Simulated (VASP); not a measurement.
# YS (Fm-3m) in VASP: further runs

The runs below take YS through single point, with r2SCAN.

Everything below comes from runs of VASP 6.6.1. Logs are shortened: lines on timing, memory, paths and dates and some standing lists are left out, and cuts for length are marked.

**1. The cell of the first run**

The structure is cubic, space group Fm-3m (No. 225). Conventional cell: a = 5.525 Å, b = 5.525 Å, c = 5.525 Å, α = 90.00°, β = 90.00°, γ = 90.00°. Within 3.6 Å of Y (site symmetry m-3m) lie 6 S at 2.76 Å. Within 3.6 Å of S (site symmetry m-3m) lie 6 Y at 2.76 Å.

**2. Single point, r2SCAN**

Contents of POSCAR:

```
YS
1.0
    0.0000000000      2.7623482128      2.7623482128
    2.7623482128      0.0000000000      2.7623482128
    2.7623482128      2.7623482128      0.0000000000
Y S
1 1
Direct
    0.0000000000      0.0000000000      0.0000000000
    0.5000000000      0.5000000000      0.5000000000
```

Contents of INCAR.step1:

```
PREC     = Accurate       # precision mode
ENCUT    = 550            # plane-wave cutoff, eV
ISMEAR   = -1             # smearing method
SIGMA    = 0.1            # smearing width, eV
LREAL    = False          # projectors in reciprocal space
LASPH    = True           # aspherical terms in the spheres
NELM     = 120            # most SCF steps
NBANDS   = 16             # bands
GGA      = PE             # functional
ALGO     = Normal         # electronic algorithm
EDIFF    = 1E-5           # SCF threshold, eV
LWAVE    = True           # write WAVECAR
LCHARG   = False          # write CHGCAR
GGA_COMPAT= False
```

Contents of INCAR.step2:

```
PREC     = Accurate       # precision mode
ENCUT    = 550            # plane-wave cutoff, eV
EDIFF    = 1E-6           # SCF threshold, eV
ISMEAR   = -1             # smearing method
SIGMA    = 0.1            # smearing width, eV
LREAL    = False          # projectors in reciprocal space
LASPH    = True           # aspherical terms in the spheres
NELM     = 120            # most SCF steps
ALGO     = Normal         # electronic algorithm
ISIF     = 2              # what is computed and relaxed
LWAVE    = False          # write WAVECAR
LCHARG   = False          # write CHGCAR
METAGGA  = R2SCAN         # meta-GGA
LMIXTAU  = True         
NBANDS   = 16             # bands
ISTART   = 1            
GGA_COMPAT= False
```

Contents of KPOINTS:

```
Automatic mesh
0
Gamma
  6 6 6
```

Potentials or basis: VASP PAW PBE potentials, release 64 (Y_sv, S).

Started as:

```sh
$ cat potpaw_PBE.64/Y_sv/POTCAR potpaw_PBE.64/S/POTCAR > POTCAR
$ cp INCAR.step1 INCAR
$ mpirun -np 1 vasp_std > vasp.out
$ cp INCAR.step2 INCAR
$ mpirun -np 1 vasp_std > vasp.out
```

OUTCAR:

```text
PREC = Accurate
   ENCUT = 550
   EDIFF = 1E-6
   ISMEAR = -1
   LREAL = False
   LASPH = True
   NELM = 120
   ISIF = 2
   METAGGA = R2SCAN
   ISTART = 1

 ion  position               nearest neighbor table
   1  0.000  0.000  0.000-   2 2.76   2 2.76   2 2.76   2 2.76   2 2.76   2 2.76
   2  0.500  0.500  0.500-   1 2.76   1 2.76   1 2.76   1 2.76   1 2.76   1 2.76

  LATTYP: Found a face centered cubic cell.
 ALAT       =     5.5246964256

  Lattice vectors:

 A1 = (   0.0000000000,   2.7623482128,   2.7623482128)
 A2 = (   2.7623482128,   0.0000000000,   2.7623482128)
 A3 = (   2.7623482128,   2.7623482128,   0.0000000000)

Analysis of symmetry for initial positions (statically):
=====================================================================
 Subroutine PRICEL returns:
 Original cell was already a primitive cell.

 Routine SETGRP: Setting up the symmetry group for a
 face centered cubic supercell.

 Subroutine GETGRP returns: Found 48 space group operations
 (whereof 48 operations were pure point group operations)
 out of a pool of 48 trial point group operations.

The static configuration has the point symmetry O_h .

Analysis of symmetry for dynamics (positions and initial velocities):
=====================================================================
 Subroutine PRICEL returns:
 Original cell was already a primitive cell.

 Routine SETGRP: Setting up the symmetry group for a
 face centered cubic supercell.

 Subroutine GETGRP returns: Found 48 space group operations
 (whereof 48 operations were pure point group operations)
 out of a pool of 48 trial point group operations.

The dynamic configuration has the point symmetry O_h .

 Subroutine INISYM returns: Found 48 space group operations
 (whereof 48 operations are pure point group operations),
 and found     1 'primitive' translations

----------------------------------------------------------------------------------------

                                     Primitive cell

  volume of cell :      42.1566

  direct lattice vectors                    reciprocal lattice vectors
     0.000000000  2.762348213  2.762348213    -0.181005421  0.181005421  0.181005421
     2.762348213  0.000000000  2.762348213     0.181005421 -0.181005421  0.181005421
     2.762348213  2.762348213  0.000000000     0.181005421  0.181005421 -0.181005421

  length of vectors
     3.906550307  3.906550307  3.906550307     0.313510585  0.313510585  0.313510585

  position of ions in fractional coordinates (direct lattice)
     0.000000000  0.000000000  0.000000000
     0.500000000  0.500000000  0.500000000

  ion indices of the primitive-cell ions
   primitive index   ion index
                 1           1
                 2           2

----------------------------------------------------------------------------------------

 KPOINTS: Automatic mesh

Automatic generation of k-mesh.
 Grid dimensions read from file:
 generate k-points for:    6    6    6

 Generating k-lattice:

  Cartesian coordinates                     Fractional coordinates (reciprocal lattice)
    -0.030167570  0.030167570  0.030167570     0.166666667  0.000000000  0.000000000
     0.030167570 -0.030167570  0.030167570     0.000000000  0.166666667  0.000000000
     0.030167570  0.030167570 -0.030167570     0.000000000  0.000000000  0.166666667

  Length of vectors
     0.052251764  0.052251764  0.052251764

  Shift w.r.t. Gamma in fractional coordinates (k-lattice)
     0.000000000  0.000000000  0.000000000

 Subroutine IBZKPT returns following result:
 ===========================================

 Found     16 irreducible k-points:

 Following reciprocal coordinates:
            Coordinates               Weight
  0.000000  0.000000  0.000000      1.000000
  0.166667  0.000000  0.000000      8.000000
  0.333333  0.000000  0.000000      8.000000
  0.500000  0.000000  0.000000      4.000000
  0.166667  0.166667  0.000000      6.000000
  0.333333  0.166667  0.000000     24.000000
[... 8 lines left out ...]
 -0.333333  0.333333  0.166667     24.000000
 -0.333333  0.500000  0.166667     12.000000
   k-points           NKPTS =     16   k-points in BZ     NKDIM =     16   number of bands    NBANDS=     16
   number of dos      NEDOS =    301   number of ions     NIONS =      2
   total plane-waves  NPLWV =  27000
   dimension x,y,z NGX =    30 NGY =   30 NGZ =   30
   dimension x,y,z NGXF=    60 NGYF=   60 NGZF=   60
   ions per type =               1   1
   NGX,Y,Z   is equivalent  to a cutoff of  12.77, 12.77, 12.77 a.u.
   NGXF,Y,Z  is equivalent  to a cutoff of  25.53, 25.53, 25.53 a.u.
 SYSTEM =  unknown system
   PREC   = accura    normal or accurate (medium, high low for compatibility)
   ISTART =      1    job   : 0-new  1-cont  2-samecut
   ICHARG =      0    charge: 1-file 2-atom 10-const
   ISPIN  =      1    spin polarized calculation?
   LNONCOLLINEAR =      F non collinear calculations
   LSORBIT =      F    spin-orbit coupling
   LASPH  =      T    aspherical Exc in radial PAW
   ENCUT  =  550.0 eV  40.42 Ry    6.36 a.u.   7.47  7.47  7.47*2*pi/ulx,y,z
   NELM   =    120;   NELMIN=  2; NELMDL=  0     # of ELM steps
   EDIFF  = 0.1E-05   stopping-criterion for ELM
   LREAL  =      F    real-space projection
   EDIFFG = 0.1E-04   stopping-criterion for IOM
   NSW    =      0    number of steps for IOM
   IBRION =     -1    ionic relax: 0-MD 1-quasi-New 2-CG
   NFREE  =      0    steps in history (QN), initial steepest desc. (CG)
   ISIF   =      2    stress and relaxation
   ISYM   =      2    0-nonsym 1-usesym 2-fastsym
   POTIM  = 0.5000    time-step for ionic-motion
   TEBEG  =    0.0;   TEEND  =   0.0 temperature during run
   PSTRESS=    0.0 pullay stress
   NELECT =      17.0000    total number of electrons
   NUPDOWN=      -1.0000    fix difference up-down
   EMIN   =  10.00;   EMAX   =-10.00  energy-range for DOS
   EFERMI =   0.00;   METHOD = LEGACY
   ISMEAR =    -1;   SIGMA  =   0.10  broadening in eV -4-tet -1-fermi 0-gaus
   EFERMI_NEDOS =   21; number of points for ismear=-14 and -15
   IALGO  =     38    algorithm
   IMIX   =      4    mixing-type and parameters
     AMIX     =   0.40;   BMIX     =  1.00
     AMIX_MAG =   1.60;   BMIX_MAG =  1.00
  volume/ion in A,a.u.               =      21.08       142.24
  Fermi-wavevector in a.u.,A,eV,Ry     =   1.209491  2.285607 19.903541  1.462869
  Thomas-Fermi vector in A             =   2.345067
   LORBIT       =      0    0 simple, 1 ext, 2 COOP (PROOUT), +10 PAW based schemes
   METAGGA = R2SCAN    functional components
   LHFCALC =     F    Hartree Fock is set to
   AEXX    =    0.0000 exact exchange contribution
   IVDW    =     0    specifies the selected vdW correction
   LEPSILON=     F    determine dielectric tensor
   LRPA    =     F    only Hartree local field effects (RPA)
 non-spin polarized calculation
  energy-cutoff  :      550.00
  volume of cell :       42.16
 maximum number of plane-waves:      1258
 NGX is ok and might be reduce to    30
   NGX = 15   NGY = 15   NGZ = 15

 number of electron      16.9999999 magnetization

 Free energy of the ion-electron system (eV)
  ---------------------------------------------------
  ext. energy  EPLUGINS =         0.00000000
  ---------------------------------------------------
  free energy    TOTEN  =       -32.87256876 eV

  energy without entropy =      -32.85598100  energy(sigma->0) =      -32.86427488

 E-fermi :   7.0694     XC(G=0): -10.9622

 val. band max:        7.0525484006   @ k =   0.1667   0.0000   0.0000
 cond. band min:       7.3263954084   @ k =   0.1667   0.0000   0.0000
 fundamental gap:      0.2738470078
 Fermi energy:         7.0693706977

 k-point     1 :       0.0000    0.0000    0.0000
  band No.  band energies     occupation
      1     -38.2116      2.00000
      2     -17.4889      2.00000
      3     -17.4889      2.00000
      4     -17.4889      2.00000
      5      -9.0479      2.00000
      6       3.0412      2.00000
[... 8 lines left out ...]
     15      14.1199      0.00000
     16      19.4849      0.00000

 k-point     2 :       0.1667    0.0000    0.0000
  band No.  band energies     occupation
      1     -38.2047      2.00000
      2     -17.5989      2.00000
      3     -17.4962      2.00000
      4     -17.4962      2.00000
      5      -8.7575      2.00000
      6       1.8437      2.00000
[... 8 lines left out ...]
     15      15.1827      0.00000
     16      17.7832      0.00000

 k-point     3 :       0.3333    0.0000    0.0000
  band No.  band energies     occupation
      1     -38.1908      2.00000
      2     -17.8064      2.00000
      3     -17.5106      2.00000
      4     -17.5106      2.00000
      5      -8.1362      2.00000
      6       0.1570      2.00000
[... 8 lines left out ...]
     15      15.2238      0.00000
     16      15.2498      0.00000

 k-point     4 :       0.5000    0.0000    0.0000
  band No.  band energies     occupation
      1     -38.1839      2.00000
      2     -17.9047      2.00000
      3     -17.5178      2.00000
      4     -17.5178      2.00000
      5      -7.7932      2.00000
      6      -0.5620      2.00000
[... 8 lines left out ...]
     15      13.3386      0.00000
     16      13.3386      0.00000

 k-point     5 :       0.1667    0.1667    0.0000
  band No.  band energies     occupation
      1     -38.2024      2.00000
      2     -17.5893      2.00000
      3     -17.5180      2.00000
      4     -17.5180      2.00000
      5      -8.7126      2.00000
      6       1.3330      2.00000
[... 8 lines left out ...]
     15      15.6267      0.00000
     16      17.3070      0.00000

 k-point     6 :       0.3333    0.1667    0.0000
  band No.  band energies     occupation
      1     -38.1910      2.00000
      2     -17.7336      2.00000
      3     -17.5398      2.00000
      4     -17.5369      2.00000
      5      -8.3238      2.00000
      6       0.4748      2.00000
[... 8 lines left out ...]
     15      14.8648      0.00000
     16      15.5477      0.00000
[... 115 lines left out ...]
 k-point    13 :       0.5000    0.5000    0.0000
  band No.  band energies     occupation
      1     -38.1754      2.00000
      2     -17.7824      2.00000
      3     -17.6052      2.00000
      4     -17.6052      2.00000
      5      -8.4328      2.00000
      6       0.9069      2.00000
[... 8 lines left out ...]
     15      14.8355      0.00000
     16      18.4717      0.00000

 k-point    14 :       0.5000    0.3333    0.1667
  band No.  band energies     occupation
      1     -38.1819      2.00000
      2     -17.7697      2.00000
      3     -17.6170      2.00000
      4     -17.5532      2.00000
      5      -8.1576      2.00000
      6       0.3424      2.00000
[... 8 lines left out ...]
     15      13.5763      0.00000
     16      15.1613      0.00000

 k-point    15 :      -0.3333    0.3333    0.1667
  band No.  band energies     occupation
      1     -38.1774      2.00000
      2     -17.7766      2.00000
      3     -17.6509      2.00000
      4     -17.5770      2.00000
      5      -8.0767      2.00000
      6       0.4435      2.00000
[... 8 lines left out ...]
     15      14.7229      0.00000
     16      15.4912      0.00000

 k-point    16 :      -0.3333    0.5000    0.1667
  band No.  band energies     occupation
      1     -38.1753      2.00000
      2     -17.7385      2.00000
      3     -17.6499      2.00000
      4     -17.6283      2.00000
      5      -8.2372      2.00000
      6       1.0445      2.00000
[... 8 lines left out ...]
     15      14.7424      0.00000
     16      16.4627      0.00000

------------------------ aborting loop because EDIFF is reached ----------------------------------------

  FORCE on cell =-STRESS in cart. coord.  units (eV):
  Direction    XX          YY          ZZ          XY          YZ          ZX
  --------------------------------------------------------------------------------------
  -------------------------------------------------------------------------------------
  Total       -0.0204366     -0.0204366     -0.0204366     -0.0000000      0.0000000      0.0000000
  in kB       -0.7767031     -0.7767031     -0.7767031     -0.0000000      0.0000000      0.0000000
  external PRESSURE =      -0.7767031 kB  Pullay stress =       0.0000000 kB

 VOLUME and BASIS-vectors are now :
 -----------------------------------------------------------------------------
  energy-cutoff  :      550.00
  volume of cell :       42.16
      direct lattice vectors                 reciprocal lattice vectors
     0.000000000  2.762348213  2.762348213    -0.181005421  0.181005421  0.181005421
     2.762348213  0.000000000  2.762348213     0.181005421 -0.181005421  0.181005421
     2.762348213  2.762348213  0.000000000     0.181005421  0.181005421 -0.181005421

 POSITION                                       TOTAL-FORCE (eV/Angst)
 -----------------------------------------------------------------------------------
      0.00000      0.00000      0.00000        -0.000000      0.000000     -0.000000
      2.76235      2.76235      2.76235         0.000000     -0.000000      0.000000
 -----------------------------------------------------------------------------------
    total drift:                               -0.000000      0.000000      0.000000

  FREE ENERGIE OF THE ION-ELECTRON SYSTEM (eV)
  ---------------------------------------------------
  free  energy   TOTEN  =       -32.8725687628 eV

  energy  without entropy=      -32.8559809977  energy(sigma->0) =      -32.86427488
```

Wall time 39 s (1 thread of Intel Xeon 6975P-C (Granite Rapids), shared host); peak memory 0.18 GiB.

What came out:

```
Free energy            : -32.8726 eV
Pressure               : -0.1 GPa
Band gap on the k mesh : zero (an odd number of electrons rules out a gap without spin polarisation)
```

Caveat: the PAW data sets were made with another functional, which shifts forces and pressure a little.

**3. Single point, r2SCAN**

This run uses another cell than the first one, of 20.87 Å³/atom.

Contents of POSCAR:

```
YS
1.0
    0.0000000000      2.7531095210      2.7531095210
    2.7531095210      0.0000000000      2.7531095210
    2.7531095210      2.7531095210      0.0000000000
Y S
1 1
Direct
    0.0000000000      0.0000000000      0.0000000000
    0.5000000000      0.5000000000      0.5000000000
```

Contents of INCAR.step1:

```
ALGO = Normal ; EDIFF = 1E-5
ENCUT = 550 ; GGA = PE
GGA_COMPAT = F ; ISMEAR = -1
LASPH = T ; LCHARG = F
LREAL = F ; LWAVE = T
NBANDS = 16 ; NELM = 120
PREC = Accurate ; SIGMA = 0.1
```

Contents of INCAR.step2:

```
ALGO = Normal ; EDIFF = 1E-6
ENCUT = 550 ; GGA_COMPAT = F
ISIF = 2 ; ISMEAR = -1
ISTART = 1 ; LASPH = T
LCHARG = T ; LELF = T
LMIXTAU = T ; LREAL = F
LVHAR = T ; LWAVE = F
METAGGA = R2SCAN ; NBANDS = 16
NELM = 120 ; PREC = Accurate
SIGMA = 0.1
```

Contents of KPOINTS:

```
k-points
0
Gamma
  6 6 6
```

Potentials or basis: VASP PAW PBE potentials, release 64 (Y_sv, S).

Started as:

```sh
$ cat potpaw_PBE.64/Y_sv/POTCAR potpaw_PBE.64/S/POTCAR > POTCAR
$ cp INCAR.step1 INCAR
$ mpirun -np 1 vasp_std > vasp.out
$ cp INCAR.step2 INCAR
$ mpirun -np 1 vasp_std > vasp.out
```

Wall time 36 s (1 thread of Intel Xeon 6975P-C (Granite Rapids), shared host); peak memory 0.18 GiB.

It converged, with:

| Property | Result |
| --- | --- |
| Free energy | -32.8713 eV |
| Pressure | 0.9 GPa |
| Band gap on the k mesh | zero (an odd number of electrons rules out a gap without spin polarisation) |

Levels at points of the mesh, in eV from the Fermi level:
| k point | band 7 | band 8 | band 9 | band 10 | band 11 | band 12 |
| --- | --- | --- | --- | --- | --- | --- |
| (0.00, 0.00, 0.00) | -4.02 | -4.02 | -0.28 | -0.28 | -0.28 | 0.59 |
| (0.50, 0.00, 0.00) | -5.84 | -5.84 | 2.02 | 2.69 | 2.77 | 2.77 |
| (0.50, 0.50, 0.00) | -4.75 | -4.75 | -2.46 | 1.85 | 3.40 | 3.77 |

Caveat: the PAW data sets were made with another functional, which shifts forces and pressure a little.

**4. Single point, r2SCAN**

Contents of POSCAR:

```
YS
1.0
    0.0000000000      2.7623482128      2.7623482128
    2.7623482128      0.0000000000      2.7623482128
    2.7623482128      2.7623482128      0.0000000000
Y S
1 1
Direct
    0.0000000000      0.0000000000      0.0000000000
    0.5000000000      0.5000000000      0.5000000000
```

Contents of INCAR.step1:

```
SYSTEM = YS
PREC     = Accurate       ! precision mode
ENCUT    = 550            ! plane-wave cutoff, eV
ISMEAR   = -1             ! smearing method
SIGMA    = 0.1            ! smearing width, eV
LREAL    = .False.        ! projectors in reciprocal space
LASPH    = .True.         ! aspherical terms in the spheres
NELM     = 120            ! most SCF steps
NBANDS   = 16             ! bands
GGA      = PE             ! functional
ALGO     = Normal         ! electronic algorithm
EDIFF    = 1E-5           ! SCF threshold, eV
LWAVE    = .True.         ! write WAVECAR
LCHARG   = .False.        ! write CHGCAR
GGA_COMPAT= .False.
```

Contents of INCAR.step2:

```
SYSTEM = YS
PREC     = Accurate       ! precision mode
ENCUT    = 550            ! plane-wave cutoff, eV
EDIFF    = 1E-6           ! SCF threshold, eV
ISMEAR   = -1             ! smearing method
SIGMA    = 0.1            ! smearing width, eV
LREAL    = .False.        ! projectors in reciprocal space
LASPH    = .True.         ! aspherical terms in the spheres
NELM     = 120            ! most SCF steps
ALGO     = Normal         ! electronic algorithm
ISIF     = 2              ! what is computed and relaxed
LWAVE    = .False.        ! write WAVECAR
LCHARG   = .True.         ! write CHGCAR
METAGGA  = R2SCAN         ! meta-GGA
LMIXTAU  = .True.       
LELF     = .True.         ! ELF
LVHAR    = .True.       
NBANDS   = 16             ! bands
ISTART   = 1            
GGA_COMPAT= .False.
```

Contents of KPOINTS:

```
regular mesh
0
Gamma
  6 6 6
  0 0 0
```

Started as:

```sh
$ cat potpaw_PBE.64/Y_sv/POTCAR potpaw_PBE.64/S/POTCAR > POTCAR
$ cp INCAR.step1 INCAR
$ mpirun -np 1 vasp_std > vasp.out
$ cp INCAR.step2 INCAR
$ mpirun -np 1 vasp_std > vasp.out
```

Wall time 33 s (1 thread of Intel Xeon 6975P-C (Granite Rapids), shared host); peak memory 0.18 GiB.

It converged, with:

| Property | Result |
| --- | --- |
| Free energy | -32.8726 eV |
| Pressure | -0.1 GPa |
| Band gap on the k mesh | zero (an odd number of electrons rules out a gap without spin polarisation) |

Levels at points of the mesh, in eV from the Fermi level:
```tsv
k point	band 7	band 8	band 9	band 10	band 11	band 12
(0.00, 0.00, 0.00)	-4.03	-4.03	-0.27	-0.27	-0.27	0.59
(0.50, 0.00, 0.00)	-5.81	-5.81	2.00	2.64	2.73	2.73
(0.50, 0.50, 0.00)	-4.75	-4.75	-2.43	1.83	3.33	3.72
```

Caveat: the PAW data sets were made with another functional, which shifts forces and pressure a little.

[end of part 1 of 2]
